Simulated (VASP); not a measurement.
Output of a VASP run:

**OSZICAR**
```
       N       E                     dE             d eps       ncg     rms          rms(c)
DAV:   1     0.215642400912E+03    0.21564E+03   -0.21793E+04  1680   0.166E+03
DAV:   2    -0.750430836438E+02   -0.29069E+03   -0.28760E+03  2080   0.382E+02
DAV:   3    -0.954611847598E+02   -0.20418E+02   -0.20376E+02  2776   0.886E+01
DAV:   4    -0.964308568745E+02   -0.96967E+00   -0.96919E+00  2480   0.166E+01
DAV:   5    -0.964558607826E+02   -0.25004E-01   -0.25003E-01  2512   0.219E+00    0.465E+01
DAV:   6    -0.827461485792E+02    0.13710E+02   -0.24267E+01  2040   0.327E+01    0.407E+01
DAV:   7    -0.773047504607E+02    0.54414E+01   -0.41928E+00  2168   0.152E+01    0.175E+01
DAV:   8    -0.817013860996E+02   -0.43966E+01   -0.26252E+00  2024   0.116E+01    0.944E+00
DAV:   9    -0.780081218071E+02    0.36933E+01   -0.11920E+00  1808   0.854E+00    0.125E+00
DAV:  10    -0.784533364236E+02   -0.44521E+00   -0.67076E-01  2120   0.606E+00    0.166E+00
DAV:  11    -0.782047444406E+02    0.24859E+00   -0.18015E-01  1832   0.394E+00    0.100E+00
DAV:  12    -0.782298926599E+02   -0.25148E-01   -0.14022E-02  2192   0.112E+00    0.299E-01
DAV:  13    -0.782356403174E+02   -0.57477E-02   -0.90420E-03  2016   0.781E-01    0.353E-01
DAV:  14    -0.782391339093E+02   -0.34936E-02   -0.39092E-03  2040   0.511E-01    0.170E-01
DAV:  15    -0.782395157239E+02   -0.38181E-03   -0.97636E-04  2384   0.293E-01    0.290E-02
DAV:  16    -0.782398119715E+02   -0.29625E-03   -0.13113E-04  2112   0.110E-01    0.182E-02
DAV:  17    -0.782400462800E+02   -0.23431E-03   -0.52526E-05  2224   0.598E-02    0.187E-02
DAV:  18    -0.782400618320E+02   -0.15552E-04   -0.19403E-05  2208   0.423E-02    0.113E-02
DAV:  19    -0.782400894654E+02   -0.27633E-04   -0.21043E-05  2032   0.457E-02    0.462E-03
DAV:  20    -0.782400935660E+02   -0.41006E-05   -0.16214E-06  2224   0.116E-02    0.291E-03
DAV:  21    -0.782400934265E+02    0.13949E-06   -0.44165E-07  1880   0.562E-03    0.205E-03
DAV:  22    -0.782400937194E+02   -0.29292E-06   -0.15729E-07  1632   0.286E-03    0.917E-04
DAV:  23    -0.782400934974E+02    0.22194E-06   -0.33300E-08  1408   0.187E-03    0.952E-04
DAV:  24    -0.782400936835E+02   -0.18607E-06   -0.18808E-08  1352   0.128E-03    0.339E-04
DAV:  25    -0.782400936047E+02    0.78845E-07   -0.15526E-08  1272   0.107E-03
   1 F= -.78240094E+02 E0= -.78240094E+02  d E =0.000000E+00
       N       E                     dE             ncg
       N       E                     dE             ncg
```

### OUTCAR
```
------------------------ aborting loop because EDIFF is reached ----------------------------------------
  FORCE on cell =-STRESS in cart. coord.  units (eV):
  Direction    XX          YY          ZZ          XY          YZ          ZX
  --------------------------------------------------------------------------------------
  Total        0.0209972      0.0209972      0.0509243      0.0000000      0.0000000      0.0000000
  in kB        0.4095696      0.4095695      0.9933239      0.0000000      0.0000000      0.0000000
  external PRESSURE =       0.6041543 kB  Pullay stress =       0.0000000 kB
  volume of cell :       82.14
      direct lattice vectors                 reciprocal lattice vectors
     3.791929714  0.000000000  0.000000000     0.263717968  0.152257661  0.000000000
    -1.895964857  3.283907008  0.000000000     0.000000000  0.304515322  0.000000000
     0.000000000  0.000000000  6.596199827     0.000000000  0.000000000  0.151602442
 POSITION                                       TOTAL-FORCE (eV/Angst)
 -----------------------------------------------------------------------------------
      1.89597      1.09463      4.73173        -0.000000      0.000000     -0.007515
     -0.00000      2.18927      1.86447         0.000000     -0.000000      0.007515
      0.00000      0.00000      0.00000         0.000000      0.000000     -0.000000
     -0.00000      2.18927      4.15328         0.000000      0.000000     -0.019467
      1.89597      1.09463      2.44292        -0.000000     -0.000000      0.019467
 -----------------------------------------------------------------------------------
    total drift:                                0.000000     -0.000000      0.000000
  FREE ENERGIE OF THE ION-ELECTRON SYSTEM (eV)
  ---------------------------------------------------
  free  energy   TOTEN  =       -78.2400936047 eV

  energy  without entropy=      -78.2400936047  energy(sigma->0) =      -78.24009360

 total charge

# of ion       s       p       d       f       tot
--------------------------------------------------
    1        2.164   6.432   0.936   0.124   9.657
    2        2.164   6.432   0.936   0.124   9.657
    3        1.302   2.537   0.000   0.000   3.839
    4        1.564   3.524   0.000   0.000   5.088
    5        1.564   3.524   0.000   0.000   5.088
--------------------------------------------------
tot          8.758  22.450   1.873   0.248  33.329
```
(Selected blocks of OUTCAR.)

File POSCAR:
```
Y2SO2
1
    3.7919297135     0.0000000000     0.0000000000
   -1.8959648567     3.2839070081     0.0000000000
    0.0000000000     0.0000000000     6.5961998266
Y S O
2 1 2
Direct
  0.6666670000   0.3333330000   0.7173418166
  0.3333330000   0.6666670000   0.2826581834
  0.0000000000   0.0000000000   0.0000000000
  0.3333330000   0.6666670000   0.6296467467
  0.6666670000   0.3333330000   0.3703532533
```

**Question.** Reconstruct the remaining input files.

**Answer.** This is not unique; one that fits is the input of the run itself, r2SCAN meta-GGA, plane waves, VASP's PBE PAW potentials (set 64).

INCAR:
```
! general
SYSTEM =Y2SO2
PREC   =Accurate
ENCUT  =520
LREAL  =.False.
LASPH  =.True.

! electronic loop
EDIFF  =1E-7
NELM   =100
ALGO   =Normal
LMAXMIX=4
LMIXTAU=.True.

! smearing
ISMEAR =-5

! functional
METAGGA=R2SCAN

! ions
ISIF   =2

! output
LWAVE  =.False.
LCHARG =.False.
LORBIT =11
NEDOS  =601

! other
LEFG   =.True.
```

File KPOINTS:
```
Automatic mesh
0
Gamma
8 8 4
0 0 0
```

File KPOINTS_OPT:
```
k-points along high-symmetry lines
6
Line-mode
Reciprocal
  0.000000   0.000000   0.000000 ! GAMMA
  0.500000   0.000000   0.000000 ! M

  0.500000   0.000000   0.000000 ! M
  0.333333   0.333333   0.000000 ! K

  0.333333   0.333333   0.000000 ! K
  0.000000   0.000000   0.000000 ! GAMMA

  0.000000   0.000000   0.000000 ! GAMMA
  0.000000   0.000000   0.500000 ! A

  0.000000   0.000000   0.500000 ! A
  0.500000   0.000000   0.500000 ! L

  0.500000   0.000000   0.500000 ! L
  0.333333   0.333333   0.500000 ! H

  0.333333   0.333333   0.500000 ! H
  0.000000   0.000000   0.500000 ! A

  0.500000   0.000000   0.500000 ! L
  0.500000   0.000000   0.000000 ! M

  0.333333   0.333333   0.500000 ! H
  0.333333   0.333333   0.000000 ! K
```

POTCAR, in this order: Y_sv S O (PBE.64 set). Program: vasp_std.

The structure comes from a computed database's Y2SO2 entry (P-3m1); how it stands against other phases isn't given here. It was relaxed first.
